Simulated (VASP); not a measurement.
# Zr2CCl2 in VASP: a series of runs

The runs below take Zr2CCl2 through single point, with PBE+D3(BJ).

Everything below comes from runs of VASP 6.6.1. Logs are shortened: lines on timing, memory, paths and dates and some standing lists are left out, and cuts for length are marked.

### Step 1. Starting point

The cell holds a slab with vacuum, 5 atoms: a = 3.410 Å, b = 3.410 Å, c = 36.362 Å, α = 90.00°, β = 90.00°, γ = 120.00°.

The cell was built by a generator and needn't be a form met in nature.

### Step 2. Single point, PBE+D3(BJ)

Contents of INCAR:

```
SYSTEM = Zr2CCl2
ALGO     = Fast           ! electronic algorithm
DIPOL    = 0.5 0.5 0.468
EDIFF    = 1E-7           ! SCF threshold, eV
ENCUT    = 520            ! plane-wave cutoff, eV
GGA      = PE             ! functional
IDIPOL   = 3            
ISIF     = 2              ! what is computed and relaxed
ISMEAR   = 0              ! smearing method
IVDW     = 12             ! dispersion correction
LASPH    = .TRUE.         ! aspherical terms in the spheres
LCHARG   = .FALSE.        ! write CHGCAR
LDIPOL   = .TRUE.       
LREAL    = .FALSE.        ! projectors in reciprocal space
LWAVE    = .FALSE.        ! write WAVECAR
NBANDS   = 29             ! bands
NELM     = 100            ! most SCF steps
PREC     = Accurate       ! precision mode
SIGMA    = 0.1            ! smearing width, eV
```

Contents of KPOINTS:

```
k-points
0
G
  12 12 1
  0 0 0
```

Contents of POSCAR:

```
Zr2CCl2
1.0
    3.4101933771      0.0000000000      0.0000000000
   -1.7050966885      2.9533140964      0.0000000000
    0.0000000000      0.0000000000     36.3616797528
Zr C Cl
2 1 2
Direct
    0.3333333333      0.6666666667      0.5004187066
    0.6666666667      0.3333333333      0.4346316054
    0.0000000000      0.0000000000      0.4675251560
    0.6666666667      0.3333333333      0.5496754302
    0.3333333333      0.6666666667      0.3853748818
```

Potentials or basis: VASP PAW PBE potentials, release 64 (Zr_sv, C, Cl).

Launch:

```
$ cat potpaw_PBE.64/Zr_sv/POTCAR potpaw_PBE.64/C/POTCAR potpaw_PBE.64/Cl/POTCAR > POTCAR
$ mpirun -np 1 vasp_std > vasp.out
```

OUTCAR:

```text
SYSTEM = Zr2CCl2
   EDIFF = 1E-7
   ENCUT = 520
   GGA = PE
   ISIF = 2
   ISMEAR = 0
   IVDW = 12
   LASPH = .TRUE.
   LREAL = .FALSE.
   NELM = 100
   PREC = Accurate
 IVDW          = 12

 ion  position               nearest neighbor table
   1  0.333  0.667  0.500-   3 2.30   3 2.30   3 2.30   4 2.66   4 2.66   4 2.66   2 3.10   2 3.10
                             2 3.10
   2  0.667  0.333  0.435-   3 2.30   3 2.30   3 2.30   5 2.66   5 2.66   5 2.66   1 3.10   1 3.10
                             1 3.10
   3  0.000  0.000  0.468-   1 2.30   2 2.30   1 2.30   2 2.30   2 2.30   1 2.30
   4  0.667  0.333  0.550-   1 2.66   1 2.66   1 2.66
   5  0.333  0.667  0.385-   2 2.66   2 2.66   2 2.66

  LATTYP: Found a hexagonal cell.
 ALAT       =     3.4101933771
 C/A-ratio  =    10.6626445283

  Lattice vectors:

 A1 = (   3.4101933771,   0.0000000000,   0.0000000000)
 A2 = (  -1.7050966885,   2.9533140964,   0.0000000000)
 A3 = (   0.0000000000,   0.0000000000,  36.3616797528)

Analysis of symmetry for initial positions (statically):
=====================================================================
 Subroutine PRICEL returns:
 Original cell was already a primitive cell.

 Routine SETGRP: Setting up the symmetry group for a
 hexagonal supercell.

 Subroutine GETGRP returns: Found 12 space group operations
 (whereof  6 operations were pure point group operations)
 out of a pool of 24 trial point group operations.

The static configuration has the point symmetry C_3v.
 The point group associated with its full space group is D_3d.

Analysis of symmetry for dynamics (positions and initial velocities):
=====================================================================
 Subroutine PRICEL returns:
 Original cell was already a primitive cell.

 Routine SETGRP: Setting up the symmetry group for a
 hexagonal supercell.

 Subroutine GETGRP returns: Found 12 space group operations
 (whereof  6 operations were pure point group operations)
 out of a pool of 24 trial point group operations.

The dynamic configuration has the point symmetry C_3v.
 The point group associated with its full space group is D_3d.

 Subroutine INISYM returns: Found 12 space group operations
 (whereof  6 operations are pure point group operations),
 and found     1 'primitive' translations

----------------------------------------------------------------------------------------

                                     Primitive cell

  volume of cell :     366.2120

  direct lattice vectors                    reciprocal lattice vectors
     3.410193377  0.000000000  0.000000000     0.293238503  0.169301328  0.000000000
    -1.705096689  2.953314096  0.000000000     0.000000000  0.338602657  0.000000000
     0.000000000  0.000000000 36.361679753     0.000000000  0.000000000  0.027501480

  length of vectors
     3.410193377  3.410193377 36.361679753     0.338602657  0.338602657  0.027501480

  position of ions in fractional coordinates (direct lattice)
     0.333333333  0.666666667  0.500418707
     0.666666667  0.333333333  0.434631605
     0.000000000  0.000000000  0.467525156
     0.666666667  0.333333333  0.549675430
     0.333333333  0.666666667  0.385374882

  ion indices of the primitive-cell ions
   primitive index   ion index
                 1           1
                 2           2
                 3           3
                 4           4
                 5           5

----------------------------------------------------------------------------------------

 KPOINTS: k-points

Automatic generation of k-mesh.
 Grid dimensions read from file:
 generate k-points for:   12   12    1

 Generating k-lattice:

  Cartesian coordinates                     Fractional coordinates (reciprocal lattice)
     0.024436542  0.014108444  0.000000000     0.083333333  0.000000000  0.000000000
     0.000000000  0.028216888  0.000000000     0.000000000  0.083333333  0.000000000
     0.000000000  0.000000000  0.027501480     0.000000000  0.000000000  1.000000000

  Length of vectors
     0.028216888  0.028216888  0.027501480

  Shift w.r.t. Gamma in fractional coordinates (k-lattice)
     0.000000000  0.000000000  0.000000000

 Subroutine IBZKPT returns following result:
 ===========================================

 Found     19 irreducible k-points:

 Following reciprocal coordinates:
            Coordinates               Weight
  0.000000  0.000000  0.000000      1.000000
  0.083333 -0.000000  0.000000      6.000000
  0.166667 -0.000000  0.000000      6.000000
  0.250000 -0.000000  0.000000      6.000000
  0.333333 -0.000000  0.000000      6.000000
  0.416667 -0.000000  0.000000      6.000000
[... 11 lines left out ...]
  0.333333  0.250000  0.000000     12.000000
  0.333333  0.333333  0.000000      2.000000
   k-points           NKPTS =     19   k-points in BZ     NKDIM =     19   number of bands    NBANDS=     29
   number of dos      NEDOS =    301   number of ions     NIONS =      5
   total plane-waves  NPLWV = 211680
   dimension x,y,z NGX =    28 NGY =   28 NGZ =  270
   dimension x,y,z NGXF=    56 NGYF=   56 NGZF=  540
   ions per type =               2   1   2
   NGX,Y,Z   is equivalent  to a cutoff of  13.65, 13.65, 12.34 a.u.
   NGXF,Y,Z  is equivalent  to a cutoff of  27.30, 27.30, 24.69 a.u.
 SYSTEM =  Zr2CCl2
   PREC   = accura    normal or accurate (medium, high low for compatibility)
   ISTART =      0    job   : 0-new  1-cont  2-samecut
   ICHARG =      2    charge: 1-file 2-atom 10-const
   ISPIN  =      1    spin polarized calculation?
   LNONCOLLINEAR =      F non collinear calculations
   LSORBIT =      F    spin-orbit coupling
   LASPH  =      T    aspherical Exc in radial PAW
   ENCUT  =  520.0 eV  38.22 Ry    6.18 a.u.   6.34  6.34 67.61*2*pi/ulx,y,z
   NELM   =    100;   NELMIN=  2; NELMDL= -5     # of ELM steps
   EDIFF  = 0.1E-06   stopping-criterion for ELM
   LREAL  =      F    real-space projection
   EDIFFG = 0.1E-05   stopping-criterion for IOM
   NSW    =      0    number of steps for IOM
   IBRION =     -1    ionic relax: 0-MD 1-quasi-New 2-CG
   NFREE  =      0    steps in history (QN), initial steepest desc. (CG)
   ISIF   =      2    stress and relaxation
   ISYM   =      2    0-nonsym 1-usesym 2-fastsym
   POTIM  = 0.5000    time-step for ionic-motion
   TEBEG  =    0.0;   TEEND  =   0.0 temperature during run
   PSTRESS=    0.0 pullay stress
   NELECT =      42.0000    total number of electrons
   NUPDOWN=      -1.0000    fix difference up-down
   EMIN   =  10.00;   EMAX   =-10.00  energy-range for DOS
   EFERMI =   0.00;   METHOD = LEGACY
   ISMEAR =     0;   SIGMA  =   0.10  broadening in eV -4-tet -1-fermi 0-gaus
   EFERMI_NEDOS =   21; number of points for ismear=-14 and -15
   IALGO  =     68    algorithm
   IMIX   =      4    mixing-type and parameters
     AMIX     =   0.40;   BMIX     =  1.00
     AMIX_MAG =   1.60;   BMIX_MAG =  1.00
  volume/ion in A,a.u.               =      73.24       494.26
  Fermi-wavevector in a.u.,A,eV,Ry     =   0.795391  1.503070  8.607672  0.632646
  Thomas-Fermi vector in A             =   1.901709
   LORBIT       =      0    0 simple, 1 ext, 2 COOP (PROOUT), +10 PAW based schemes
   GGA     = PE    functional components
   LHFCALC =     F    Hartree Fock is set to
   AEXX    =    0.0000 exact exchange contribution
   IVDW    =    12    specifies the selected vdW correction
   LEPSILON=     F    determine dielectric tensor
   LRPA    =     F    only Hartree local field effects (RPA)
 non-spin polarized calculation
 RMM-DIIS sequential band-by-band and
 Gauss-broadening in eV      SIGMA  =   0.10
  energy-cutoff  :      520.00
  volume of cell :      366.21
 maximum number of plane-waves:      9917
 NGX is ok and might be reduce to    28
   NGX = 13   NGY = 13   NGZ =135

 number of electron      41.9999999 magnetization

 dipolmoment           0.000000      0.000000     -0.000001 electrons x Angstroem

 Free energy of the ion-electron system (eV)
  ---------------------------------------------------
  ext. energy  EPLUGINS =         0.00000000
  ---------------------------------------------------
  free energy    TOTEN  =       -37.48650978 eV

  energy without entropy =      -37.48206038  energy(sigma->0) =      -37.48428508

 E-fermi :  -1.3143     XC(G=0):  -2.8324

 val. band max:       -1.4779669198   @ k =   0.3333   0.2500   0.0000
 cond. band min:      -1.2875273576   @ k =   0.1667   0.1667   0.0000
 fundamental gap:      0.1904395623
 Fermi energy:        -1.3143216694

 k-point     1 :       0.0000    0.0000    0.0000
  band No.  band energies     occupation
      1     -50.6136      2.00000
      2     -50.5037      2.00000
      3     -29.1075      2.00000
      4     -28.4755      2.00000
      5     -28.4549      2.00000
      6     -28.4549      2.00000
[... 21 lines left out ...]
     28       1.2687      0.00000
     29       2.0909      0.00000

 k-point     2 :       0.0833   -0.0000    0.0000
  band No.  band energies     occupation
      1     -50.6087      2.00000
      2     -50.5021      2.00000
      3     -29.0953      2.00000
      4     -28.5417      2.00000
      5     -28.4685      2.00000
      6     -28.4280      2.00000
[... 21 lines left out ...]
     28       1.4285      0.00000
     29       2.3513      0.00000

 k-point     3 :       0.1667   -0.0000    0.0000
  band No.  band energies     occupation
      1     -50.5949      2.00000
      2     -50.4979      2.00000
      3     -29.0638      2.00000
      4     -28.6571      2.00000
      5     -28.5031      2.00000
      6     -28.4687      2.00000
[... 478 lines left out ...]
      5     -28.8333      2.00000
      6     -28.5941      2.00000
[... 21 lines left out ...]
     28       3.7632      0.00000
     29       3.8549      0.00000

 k-point    19 :       0.3333    0.3333    0.0000
  band No.  band energies     occupation
      1     -50.5033      2.00000
      2     -50.5033      2.00000
      3     -28.9272      2.00000
      4     -28.9272      2.00000
      5     -28.9209      2.00000
      6     -28.6131      2.00000
[... 21 lines left out ...]
     28       3.8631      0.00000
     29       4.0661      0.00000

------------------------ aborting loop because EDIFF is reached ----------------------------------------

 vacuum level on the upper side and lower side of the slab       (xc-potential included)        -0.097        -0.097

 Edisp (eV)   -1.43516

 E8    (eV) :    -0.6596

  FORCE on cell =-STRESS in cart. coord.  units (eV):
  Direction    XX          YY          ZZ          XY          YZ          ZX
  --------------------------------------------------------------------------------------
  -------------------------------------------------------------------------------------
  Total       0.02174     0.02174     0.02595     0.00000     0.00000     0.00000
  in kB       0.09512     0.09512     0.11354     0.00000     0.00000     0.00000
  external pressure =        0.10 kB  Pullay stress =        0.00 kB

 VOLUME and BASIS-vectors are now :
 -----------------------------------------------------------------------------
  energy-cutoff  :      520.00
  volume of cell :      366.21
      direct lattice vectors                 reciprocal lattice vectors
     3.410193377  0.000000000  0.000000000     0.293238503  0.169301328  0.000000000
    -1.705096689  2.953314096  0.000000000     0.000000000  0.338602657  0.000000000
     0.000000000  0.000000000 36.361679753     0.000000000  0.000000000  0.027501480

 POSITION                                       TOTAL-FORCE (eV/Angst)
 -----------------------------------------------------------------------------------
     -0.00000      1.96888     18.19606         0.000000     -0.000000      0.012387
      1.70510      0.98444     15.80394         0.000000      0.000000     -0.012387
      0.00000      0.00000     17.00000         0.000000     -0.000000      0.000000
      1.70510      0.98444     19.98712         0.000000     -0.000000      0.007157
     -0.00000      1.96888     14.01288        -0.000000      0.000000     -0.007157
 -----------------------------------------------------------------------------------
    total drift:                                0.000000     -0.000000     -0.000026

  FREE ENERGIE OF THE ION-ELECTRON SYSTEM (eV)
  ---------------------------------------------------
  free  energy   TOTEN  =       -38.9216669966 eV

  energy  without entropy=      -38.9172175960  energy(sigma->0) =      -38.91944230

 vacuum level on the upper side and lower side of the slab         2.873         2.873
```

Run time: 9.6 min. Hardware: 1 thread of Intel Xeon 6975P-C (Granite Rapids), shared host; peak memory 0.6 GiB.

Results:

```yaml
Free_energy: -38.9217 eV
Largest_force: 0.012 eV/Å
Band_gap_on_the_k_mesh: none (metal or under the smearing width)
Dispersion_energy_per_atom: -0.287 eV
```

Forces on the atoms (eV/Å):
```
Zr   0.000  0.000  0.012
Zr   0.000  0.000 -0.012
C    0.000  0.000  0.000
Cl   0.000  0.000  0.007
Cl   0.000  0.000 -0.007
```

(Continued in part 2 of 2.)
